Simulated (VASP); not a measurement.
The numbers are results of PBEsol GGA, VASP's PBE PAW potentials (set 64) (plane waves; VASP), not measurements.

Gaps are without spin-orbit coupling.

```json
{
  "volume_per_atom": "21.72 Å³/atom",
  "band gap (over mesh and band path)": "2.95 eV",
  "smallest direct gap (over mesh and band path)": "3.03 eV"
}
```

Task: Which relaxed crystal gives these values?
A. MgCdTe2, I-42d (122)
B. LiMgBN2, I-4m2 (119)
C. NaYS2, R-3m (166)
D. SiS2, I-42d (122)

Result: D, SiS2, I-42d (122)
